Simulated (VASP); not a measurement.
A VASP calculation is set up with these files.

**POSCAR**
```
Ni3Si
1
    3.5802000000     0.0000000000     0.0000000000
    0.0000000000     3.5802000000     0.0000000000
    0.0000000000     0.0000000000     3.5802000000
Si Ni
1 3
Cartesian
  0.0000000000   0.0000000000   0.0000000000
  0.0000000000   0.5000000000   0.5000000000
  0.5000000000   0.0000000000   0.5000000000
  0.5000000000   0.5000000000   0.0000000000
```

KPOINTS:
```
Automatic mesh
0
Gamma
7 7 7
0 0 0
```

**INCAR**
```
SYSTEM = Ni3Si
PREC = Accurate
ENCUT = 400
EDIFF = 1E-6
NELM = 100
ALGO = Normal
LREAL = .FALSE.
LASPH = .TRUE.
ISMEAR = 1
SIGMA = 0.1
GGA = PE
LMAXMIX = 4
LWAVE = .FALSE.
LCHARG = .FALSE.
ISIF = 2
```

POTCAR, in this order: Si Ni (PBE.64 set). Program: vasp_std.

Output of the run:

### standard output
```
 POSCAR found type information on POSCAR SiNi
 POSCAR found :  2 types and       4 ions
 Reading from existing POTCAR
 Reading from existing POTCAR
 LDA part: xc-table for (Slater+PW92), standard interpolation

 -----------------------------------------------------------------------------
|                                                                             |
|           W    W    AA    RRRRR   N    N  II  N    N   GGGG   !!!           |
|           W    W   A  A   R    R  NN   N  II  NN   N  G    G  !!!           |
|           W    W  A    A  R    R  N N  N  II  N N  N  G       !!!           |
|           W WW W  AAAAAA  RRRRR   N  N N  II  N  N N  G  GGG   !            |
|           WW  WW  A    A  R   R   N   NN  II  N   NN  G    G                |
|           W    W  A    A  R    R  N    N  II  N    N   GGGG   !!!           |
|                                                                             |
|     The distance between some ions is very small. Please check the          |
|     nearest-neighbor list in the OUTCAR file.                               |
|     I HOPE YOU KNOW WHAT YOU ARE DOING!                                     |
|                                                                             |
 -----------------------------------------------------------------------------

 POSCAR, INCAR and KPOINTS ok, starting setup
 WAVECAR not read
 entering main loop
       N       E                     dE             d eps       ncg     rms          rms(c)

 -----------------------------------------------------------------------------
|                                                                             |
|     EEEEEEE  RRRRRR   RRRRRR   OOOOOOO  RRRRRR      ###     ###     ###     |
|     E        R     R  R     R  O     O  R     R     ###     ###     ###     |
|     E        R     R  R     R  O     O  R     R     ###     ###     ###     |
|     EEEEE    RRRRRR   RRRRRR   O     O  RRRRRR       #       #       #      |
|     E        R   R    R   R    O     O  R   R                               |
|     E        R    R   R    R   O     O  R    R      ###     ###     ###     |
|     EEEEEEE  R     R  R     R  OOOOOOO  R     R     ###     ###     ###     |
|                                                                             |
|     EDDAV: Call to ZHEGV failed. Returncode = 9 2 16                        |
|                                                                             |
|       ---->  I REFUSE TO CONTINUE WITH THIS SICK JOB ... BYE!!! <----       |
|                                                                             |
 -----------------------------------------------------------------------------
```

### Question
Read the log: what went wrong, and how is it fixed?

### Answer
The cause: fractional coordinates stand under the word Cartesian. VASP stops with an error: EDDAV: Call to ZHEGV failed. Returncode = 9 2 16 ----> I REFUSE TO CONTINUE WITH THIS SICK JOB ... BYE!!! <---- To mend it, correct POSCAR.
File POSCAR:
```
Ni3Si
1
    3.5802000000     0.0000000000     0.0000000000
    0.0000000000     3.5802000000     0.0000000000
    0.0000000000     0.0000000000     3.5802000000
Si Ni
1 3
Direct
  0.0000000000   0.0000000000   0.0000000000
  0.0000000000   0.5000000000   0.5000000000
  0.5000000000   0.0000000000   0.5000000000
  0.5000000000   0.5000000000   0.0000000000
```
The mended run (PBE GGA, plane waves, VASP's PBE PAW potentials (set 64)) converges, and its OSZICAR ends with
```
   1 F= -.23583219E+02 E0= -.23584555E+02  d E =0.400732E-02
```

The compound is Ni3Si in the L1_2 structure. The cell was not relaxed at this level, atoms are displaced from their ideal sites. The run is not spin-polarised, so no magnetic state was tried.
